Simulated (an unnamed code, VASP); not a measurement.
**Cross-check of Ag between VASP and the unnamed code**

One calculation is typed for both programs; each brings its own data sets. How far apart do they land? The structure shown is the end of the unnamed-code relaxation below.

Main program and level: unnamed code; plane waves, with VASP 6.6.1 beside it; PBEsol.

**1. The starting structure**

It takes space group I4/mmm (No. 139, tetragonal). The conventional cell has a = 2.840 Å, b = 2.840 Å, c = 4.136 Å, α = 90.00°, β = 90.00°, γ = 90.00°. Nearest to Ag lie 12 Ag at 2.84 to 2.88 Å.

**2. The unnamed code: relaxation, PBEsol**

The unnamed code runs on its PAW soft_1 files.

This run makes the geometry at which the two programs are then compared.

Input file input.yaml:

```yaml
crystal:
  lattice:
    - [2.852636145, 0.0, 0.0]
    - [0.0, 2.852636145, 0.0]
    - [0.0, 0.0, 4.1356002]
  atoms:
    - { symbol: Ag, position: [0.0, 0.0, 0.0] }
    - { symbol: Ag, position: [0.5, 0.5, 0.5] }
kpoints:
  mp_grid: { grid: [15, 15, 11] }
scf:
  occupations: { method: fermi_dirac, width: 0.05 }
hamiltonian:
  xc: pbesol
  pseudopotentials: { kind: paw, paw: { folder: soft_1 }, xc_functional: pbe }
basis:
  ecutwfc: 600
output:
  forces: true
  stress: true
  write_density: true
  write_potential: true
  elf: true
  volumetric_format: npy
relax:
  f_tol: 0.005
  max_steps: 70
  cell: { stress_tol: 0.02, p_target: 0, fix: [c, alpha, beta, gamma] }
```

Launch:

```bash
dft run input.yaml --threads 4 --pin off --max-ram 10240MiB --backend cpu --events-out ev --progress --plain --runs-dir out
```

Numbers of over 12 decimals in the logs are rounded to 6 here.

The log of the run:

```text
Engine: dft, x86_64-unknown-linux-gnu
Pseudopotentials: kind: paw
Pseudopotential: Ag, paw, valence charge 19, recommended cutoff 420 eV (normal), soft_1/Ag.paw
Functional definition: PBEsol
  exchange = pbesol_x
  correlation = pbesol_c
Crystal: 2 atoms, lattice volume = 33.654 Å³
Basis set: ecut = 600 eV, 1109 PW (Γ), exchange–correlation on 48×48×72 points (8 copies of the dense FFT grid, shifted against one another)
Bands: 23, of which v1, the nominal top of the filled ones, is band 19 counted from 1 (18 counted from 0)
Symmetry: 32 space group operations
Space group: I4/mmm (ITA 139), of the structure as read, at distance tolerance 3.2e-5 Å
k-points: 216 of 2475
Non-local potential: Ag, projectors of the file, l = 0: 3, l = 1: 2, l = 2: 2, l = 3: 1
PAW form: soft (Blöchl's): semilocal exchange-correlation on the pseudo side does not see the compensation charge
PAW frozen core: Ag, regenerated for the run's functional, and the local potential with it (the file was generated under x = pbe(κ = 0.804, μ = 0.219515), c = pbe(β = 0.066725))
PAW one-centre angular grid: Ag, 590 points (default); XC on 64 Gauss nodes
Initial density: superposition of atomic densities (chi_scale 0.1, normalization cell)
Initial wavefunctions: pseudopotential atomic-orbital guess
Functional: x = pbesol(κ = 0.804, μ = 0.123457), c = pbesol(β = 0.046)
SCF iter   1: F=—  HF=-15045.295416 eV  |F-HF|=—  |Δ(HF+E_count)|=         —  Δρ=8.38e-2  dr2=2.49e0  ethr=3.10e-3  ⟨swp⟩=4.6  Hψ=18565  notcnv=0
preconditioner: auto → Kerker (q_TF=auto, 2.784 Å⁻¹)  [metal: Δε(μ)=0.037 eV  Ē_g=10.749 eV  σ=0.050 eV  W_gap=0.18  n_scr=14 (ndim 8)  ℏωp=30.0 eV  f_vac=0.000  D(μ)=0.61/eV (n_scr^D=2)]
SCF iter   2: F=—  HF=-15044.690869 eV  |F-HF|=—  |Δ(HF+E_count)|=   6.05e-1  Δρ=2.75e-2  dr2=2.70e-1  ethr=3.10e-3  ⟨swp⟩=2.3  Hψ=9996  notcnv=0  defer=13
SCF iter   3: F=—  HF=-15044.614489 eV  |F-HF|=—  |Δ(HF+E_count)|=   7.64e-2  Δρ=1.09e-2  dr2=3.12e-2  ethr=7.12e-4  ⟨swp⟩=2.4  Hψ=7721  notcnv=0  defer=13
SCF iter   4: F=—  HF=-15044.611018 eV  |F-HF|=—  |Δ(HF+E_count)|=   3.47e-3  Δρ=2.56e-3  dr2=1.10e-3  ethr=8.21e-5  ⟨swp⟩=2.2  Hψ=8548  notcnv=0  defer=13
SCF iter   5: F=—  HF=-15044.611179 eV  |F-HF|=—  |Δ(HF+E_count)|=   1.61e-4  Δρ=3.69e-4  dr2=4.54e-5  ethr=2.89e-6  ⟨swp⟩=2.5  Hψ=9411  notcnv=0  defer=13
SCF iter   6: F=—  HF=-15044.611199 eV  |F-HF|=—  |Δ(HF+E_count)|=   1.92e-5  Δρ=7.31e-5  dr2=1.58e-6  ethr=1.19e-7  ⟨swp⟩=2.0  Hψ=7173  notcnv=0  defer=13
SCF iter   7: F=—  HF=-15044.611199 eV  |F-HF|=—  |Δ(HF+E_count)|=   1.14e-7  Δρ=2.38e-5  dr2=1.63e-7  ethr=2.63e-10  ⟨swp⟩=7.1  Hψ=26729  notcnv=0
SCF iter   8: F=-15044.611199 eV  HF=-15044.611199 eV  |F-HF|=2.78e-10  |Δ(HF+E_count)|=   8.98e-9  Δρ=2.96e-6  dr2=2.07e-9  ethr=2.63e-10  ⟨swp⟩=6.3  Hψ=25095  notcnv=0
SCF 1 converged in 8 iterations: F = -15044.611199 eV  dr2 = 2.07e-9
  greatest PAW one-centre occupation: 1.001 electrons in one spin orbital (limit 2), on the Ag atom at site 1 (counted from 0), in its partial waves of l = 0
relax step   1: F+E_penalty+E_count = -15044.61119876 eV  Δ(F+E_penalty+E_count) = +0.000e0 eV  max|allowed force component| = 8.727e-30 eV/Å  Δτ_max = 0.0000 Å  P = -1.223 GPa  Ω = 33.654 Å³  fix = [c, alpha, beta, gamma]  reactions: c -1.382 GPa  (8 SCF iters, dr2 threshold 1.00e-7 eV, accepted)
[...]
relax step   2: F+E_penalty+E_count = -15044.61187275 eV  Δ(F+E_penalty+E_count) = -6.740e-4 eV  max|allowed force component| = 3.382e-29 eV/Å  Δτ_max = 0.0000 Å  P = +0.541 GPa  Ω = 33.156 Å³  energy of the carried Pulay correction = +3.046e-5 eV  fix = [c, alpha, beta, gamma]  reactions: c +0.086 GPa  (5 SCF iters, dr2 threshold 2.00e-7 eV, accepted)
[...]
relax step   3: F+E_penalty+E_count = -15044.61231827 eV  Δ(F+E_penalty+E_count) = -4.455e-4 eV  max|allowed force component| = 3.234e-29 eV/Å  Δτ_max = 0.0000 Å  P = -0.186 GPa  Ω = 33.355 Å³  energy of the carried Pulay correction = +1.823e-5 eV  fix = [c, alpha, beta, gamma]  reactions: c -0.510 GPa  (4 SCF iters, dr2 threshold 2.00e-7 eV, accepted)
[...]
relax step   4: F+E_penalty+E_count = -15044.61231910 eV  Δ(F+E_penalty+E_count) = -8.277e-7 eV  max|allowed force component| = 5.995e-29 eV/Å  Δτ_max = 0.0000 Å  P = -0.164 GPa  Ω = 33.349 Å³  energy of the carried Pulay correction = +1.859e-5 eV  fix = [c, alpha, beta, gamma]  reactions: c -0.493 GPa  (4 SCF iters, dr2 threshold 1.39e-9 eV, accepted)
[...]
relax step   5: F+E_penalty+E_count = -15044.61230029 eV  Δ(F+E_penalty+E_count) = +1.881e-5 eV  max|allowed force component| = 2.761e-30 eV/Å  Δτ_max = 0.0000 Å  P = -0.164 GPa  Ω = 33.349 Å³  fix = [c, alpha, beta, gamma]  reactions: c -0.493 GPa  stress off target by 3.95e-4 GPa on what of the cell is left free  SCF on the basis re-selected at this cell (its energy is not comparable with the rows above)  (4 SCF iters)
basis re-selected at this cell: Δ(F+E_penalty+E_count) = +1.881e-5 eV, ΔP = +0.000 GPa vs the last step (what re-selecting the basis moved, of the pressure what is left beyond the Pulay correction that the steps carried, after the strain that the cell walked since its last selection, with what the two solves' SCF thresholds leave and, on support functions, any second-order correction that the steps lacked; it is no m [...]
SCF converged after 4 iterations
Free energy (F): -15044.612300 eV
Harris-Foulkes:  -15044.612300 eV  (|F-HF|=0.00e0)
Internal energy: -15044.607633 eV  (E = F + TS)
E sigma→0 (E₀):  -15044.609967 eV
Entropy (-TS):   -0.004667 eV (-2.334 meV/atom)
Fermi energy:    17.640724 eV
--- Per-component energies (eV) ---
  E_band       = -461.155036
  E_kinetic    = 935.293199
  E_local      = -4097.920486  (includes V_loc(G=0)·N_el)
  E_nonlocal   = 69.010794
  E_hartree    = 2016.802337
  E_xc         = -316.365589
  E_vxc        = -402.113770  (∫ρ·V_xc dr)
  E_paw        = -7775.262849  (= ΣΔE_a)
  E_vpaw       = -999.029593  (= ΣTr[D̂ρ^β])
  E_aug_tail   = 0.000147  (compensation charges beyond the density's cutoff)
  E_ewald      = -5876.810665
  E_core_change = 0.645480  (= ΣΔE_core)
  E_smearing   = -0.004667  (= −TS)
  E_closure    = -0.000000  (closes the sum)
  Σ components = -15044.612300   (vs F -15044.612300, Δ=0.00e0)
--- Forces (eV/Å), atoms counted from 1 ---
  atom   1  Ag    -0.00000000    -0.00000000    -0.00000000
  atom   2  Ag    -0.00000000    -0.00000000    -0.00000000
  max |Σ_I F_I| component: 5.76e-29 eV/Å
--- Stress (GPa, compression-positive) ---
       -0.000395      -0.000000      -0.000000
       -0.000000      -0.000395      -0.000000
       -0.000000      -0.000000      -0.492547
  P = ⅓ Tr σ = -0.1644 GPa (-1.644 kbar)
--- Band table (eV; the first three rows and the last of 216) ---
  k-point 0: bands = [... 15 lower, 13.9160, 14.6281, 14.8587, 14.8587, 18.7348, 23.9663, 28.6054, 28.6054]
  k-point 1: bands = [... 15 lower, 13.9297, 14.6129, 14.8028, 14.8028, 18.2096, 24.6205, 28.7569, 28.7569]
  k-point 2: bands = [... 15 lower, 13.9698, 14.5687, 14.6446, 14.6446, 17.0888, 26.1267, 29.2001, 29.2001]
  k-point 215: bands = [... 15 lower, 13.8415, 14.9068, 14.9080, 22.4164, 23.0870, 23.3611, 24.1874, 25.1104]
--- Relaxed structure (4 steps of the walk, 4 accepted, 1 SCFs on fresh bases) ---
  F+E_penalty+E_count = -15044.61230029 eV   max|allowed force component| = 2.761e-30 eV/Å   (the final SCF, on the basis selected at the relaxed cell)
  cell:  # Å, volume = 33.3488 Å³
    - [2.839689, 0, 0.0]
    - [0, 2.839689, 0.0]
    - [0.0, 0.0, 4.1356002]
  atoms:
    - { symbol: Ag, position: [0.0, 0.0, 0.0] }
    - { symbol: Ag, position: [0.500000, 0.500000, 0.5] }
```

The job ended after 11 s (4 threads of Intel Xeon Platinum 8488C (Sapphire Rapids), shared host; peak memory 0.54 GiB).

**3. VASP: single point, PBEsol**

The same cell, functional, mesh and smearing now go to VASP, with its own data sets.

Lines of VASP's logs that name or quote its potential files are left out.

Input file INCAR:

```
SYSTEM = Ag
PREC = Accurate ; ENCUT = 520
EDIFF = 1E-6 ; ISMEAR = -1
SIGMA = 0.05 ; LREAL = .FALSE.
LASPH = .TRUE. ; NELM = 60
ALGO = Normal ; ISIF = 2
LWAVE = .FALSE. ; LCHARG = .FALSE.
GGA = PS ; NBANDS = 18
```

Input file POSCAR:

```
Ag
1.0
    2.8396894864      0.0000000000      0.0000000000
    0.0000000000      2.8396894864      0.0000000000
    0.0000000000      0.0000000000      4.1356002000
Ag
2
Direct
    0.0000000000      0.0000000000      0.0000000000
    0.5000000000      0.5000000000      0.5000000000
```

Input file KPOINTS:

```
Automatic mesh
0
G
  15 15 11
  0 0 0
```

The projector-augmented-wave data sets are Ag (PBE family, release 64).

Launch:

```bash
mpirun -np 1 vasp_std > vasp.out
```

The log of the run:

```text
[banner, memory and clock lines left out]
POSCAR found type information on POSCAR Ag
 POSCAR found :  1 types and       2 ions
|                                                                             |
|                                                                             |
|     You enforced a specific xc type in the INCAR file but a different       |
|     [... a line on the potential file left out ...]
|     I HOPE YOU KNOW WHAT YOU ARE DOING!                                     |
|                                                                             |

 LDA part: xc-table for (Slater+PW92), standard interpolation
 POSCAR, INCAR and KPOINTS ok, starting setup
 FFT: planning ... GRIDC
 FFT: planning ... GRID_SOFT
 FFT: planning ... GRID
 WAVECAR not read
 entering main loop
N       E                     dE             d eps       ncg     rms          rms(c)
DAV:   1     0.126348360015E+03    0.12635E+03   -0.11422E+04  7816   0.120E+03
DAV:   2    -0.519808467867E+01   -0.13155E+03   -0.12520E+03  8096   0.270E+02
DAV:   3    -0.733135231851E+01   -0.21333E+01   -0.21259E+01  8814   0.389E+01
DAV:   4    -0.733870549422E+01   -0.73532E-02   -0.73526E-02  8540   0.226E+00
DAV:   5    -0.733877064897E+01   -0.65155E-04   -0.65155E-04  8544   0.221E-01    0.832E+00
DAV:   6    -0.664826557229E+01    0.69051E+00   -0.16362E+00  8084   0.139E+01    0.492E+00
DAV:   7    -0.662658132541E+01    0.21684E-01   -0.20262E-02  8438   0.135E+00    0.276E+00
DAV:   8    -0.661836587405E+01    0.82155E-02   -0.12139E-03  8114   0.289E-01    0.163E-01
DAV:   9    -0.661837672235E+01   -0.10848E-04   -0.19932E-05  8836   0.350E-02    0.191E-02
DAV:  10    -0.661838363981E+01   -0.69175E-05   -0.33921E-06  8468   0.179E-02    0.101E-02
DAV:  11    -0.661838305661E+01    0.58320E-06   -0.78189E-08  4268   0.234E-03
   1 F= -.66183831E+01 E0= -.66160487E+01  d E =-.466875E-02
```

From OUTCAR (step 3):

```text
 ion  position               nearest neighbor table
   1  0.000  0.000  0.000-   2 2.88   2 2.88   2 2.88   2 2.88   2 2.88   2 2.88   2 2.88   2 2.88

   2  0.500  0.500  0.500-   1 2.88   1 2.88   1 2.88   1 2.88   1 2.88   1 2.88   1 2.88   1 2.88

   2 primitive cells build up your supercell.

   2 primitive cells build up your supercell.

----------------------------------------------------------------------------------------

  volume of cell :      16.6744

  direct lattice vectors                    reciprocal lattice vectors
     1.419844743 -1.419844743 -2.067800100     0.352151179  0.000000000 -0.241802871
    -1.419844743  1.419844743 -2.067800100     0.000000000  0.352151179 -0.241802871
     1.419844743  1.419844743  2.067800100     0.352151179  0.352151179  0.000000000

 Following reciprocal coordinates:
            Coordinates               Weight
  0.000000  0.000000  0.000000      1.000000
  0.066667  0.000000  0.000000      4.000000
  0.133333  0.000000  0.000000      4.000000
  0.200000  0.000000  0.000000      4.000000
  0.266667  0.000000  0.000000      4.000000
  0.333333  0.000000  0.000000      4.000000
  0.400000  0.000000  0.000000      4.000000
  0.466667  0.000000  0.000000      4.000000
  0.066667  0.066667  0.000000      4.000000
  0.133333  0.066667  0.000000      8.000000
  0.200000  0.066667  0.000000      8.000000
  0.266667  0.066667  0.000000      8.000000
  0.333333  0.066667  0.000000      8.000000
  0.400000  0.066667  0.000000      8.000000
  0.466667  0.066667  0.000000      8.000000
[...]
13      14.2722      0.00000
     14      15.7619      0.00000
     15      21.1652      0.00000
     16      21.5707      0.00000
     17      22.0893      0.00000
     18      26.9787      0.00000

 k-point    14 :       0.4000    0.0667    0.0000
  band No.  band energies     occupation
      1       2.9180      2.00000
      2       2.9333      2.00000
      3       3.1562      2.00000
      4       3.4600      2.00000
      5       3.5017      2.00000
      6       3.7028      2.00000
      7       4.5566      2.00000
      8       4.5636      2.00000
      9       4.6222      2.00000
     10       5.2044      2.00000
     11       6.4483      2.00000
     12      10.3833      0.00000
     13      15.6207      0.00000
     14      16.3383      0.00000
     15      19.6394      0.00000
     16      20.0510      0.00000
     17      23.1289      0.00000
     18      26.1438      0.00000

 k-point    15 :       0.4667    0.0667    0.0000
  band No.  band energies     occupation
      1       3.1107      2.00000
      2       3.1448      2.00000
      3       3.1686      2.00000
      4       3.2670      2.00000
      5       3.5575      2.00000
      6       3.5849      2.00000
      7       4.5651      2.00000
      8       4.5786      2.00000
      9       4.7793      2.00000
     10       4.9962      2.00000
     11       7.5480      2.00000
     12       8.8763      0.01261
     13      17.0458      0.00000
     14      17.1800      0.00000
     15      18.2915      0.00000
     16      18.5301      0.00000
     17      24.1386      0.00000
     18      25.1187      0.00000

 k-point    16 :       0.1333    0.1333    0.0000
  band No.  band energies     occupation
      1       1.2882      2.00000
      2       2.3528      2.00000
      3       2.4889      2.00000
      4       3.4574      2.00000
      5       3.8588      2.00000
      6       4.0135      2.00000
      7       4.5488      2.00000
      8       4.6699      2.00000
      9       4.8696      2.00000
     10       5.2034      2.00000
     11       5.8058      2.00000
     12      11.5106      0.00000
     13      15.0584      0.00000
     14      17.7180      0.00000
     15      18.0422      0.00000
     16      24.8525      0.00000
     17      26.3941      0.00000
     18      26.4096      0.00000

 [... further k-points ...]

------------------------ aborting loop because EDIFF is reached ----------------------------------------

  FORCE on cell =-STRESS in cart. coord.  units (eV):
  Direction    XX          YY          ZZ          XY          YZ          ZX
  --------------------------------------------------------------------------------------
  augment   183.68294   183.68294   183.80401    -0.00000     0.00000    -0.00000
  -------------------------------------------------------------------------------------
  Total       -0.0491546     -0.0491546     -0.1479892      0.0000000      0.0000000      0.0000000
  in kB       -2.3615371     -2.3615371     -7.1098483      0.0000000      0.0000000      0.0000000
  external PRESSURE =      -3.9443075 kB  Pullay stress =       0.0000000 kB

 VOLUME and BASIS-vectors are now :
 -----------------------------------------------------------------------------
  energy-cutoff  :      520.00
  volume of cell :       33.35
      direct lattice vectors                 reciprocal lattice vectors
     2.839689486  0.000000000  0.000000000     0.352151179  0.000000000  0.000000000
     0.000000000  2.839689486  0.000000000     0.000000000  0.352151179  0.000000000
     0.000000000  0.000000000  4.135600200     0.000000000  0.000000000  0.241802871

 POSITION                                       TOTAL-FORCE (eV/Angst)
 -----------------------------------------------------------------------------------
      0.00000      0.00000      0.00000        -0.000000     -0.000000     -0.000000
      1.41984      1.41984      2.06780         0.000000      0.000000      0.000000
 -----------------------------------------------------------------------------------
    total drift:                                0.000000      0.000000     -0.000000

  FREE ENERGIE OF THE ION-ELECTRON SYSTEM (eV)
  ---------------------------------------------------
  free  energy   TOTEN  =        -6.6183830566 eV

  energy  without entropy=       -6.6137143088  energy(sigma->0) =       -6.61604868

[... 8 further parts left out ...]
```

The run ends at a pressure of -0.39 GPa.

**4. Side by side**

Known differences besides the potentials themselves: the data sets hold 38 valence electrons in the unnamed code (on its PAW soft_1 files) and 22 in VASP; the cutoff is 600 eV in the unnamed code and 520 eV in VASP; the unnamed code makes its cores anew for this functional, VASP keeps those of its PBE data sets; the unnamed code's pressure holds a Pulay correction, VASP's none. Total energies have different zeros and are not compared.

Compared:

| quantity | unnamed code | VASP | difference |
| --- | --- | --- | --- |
| pressure (GPa) | -0.16 | -0.39 | +0.23 |

**5. Summary of results**

```
difference in pressure (single point, PBEsol) : 0.23 GPa
```

What this shows: The difference in pressure is 0.23 GPa (single point, PBEsol), within the 1 GPa picked in this series as the mark of a large difference. The data sets hold unlike numbers of valence electrons (38 in the unnamed code and 22 in VASP), so part of the differences may come from the potentials. Such differences can come from data sets, numerical settings and the points named under the comparisons, not from the functional's error against experiment.

[Lines on the potential files, build, host, timing and source positions are cut from VASP's logs without a mark.]

[Logs are printed without paths, hosts, clocks, repeated set-up lines and the standing remarks that a program may print on its own settings, such as how far it seeks lower states.]

[Hosts, paths, dates, database ids (printed as entryN), source tags and the programs' standing remarks are cut or masked in the printed files.]

[VASP runs that did not converge can be left out without a line of their own.]
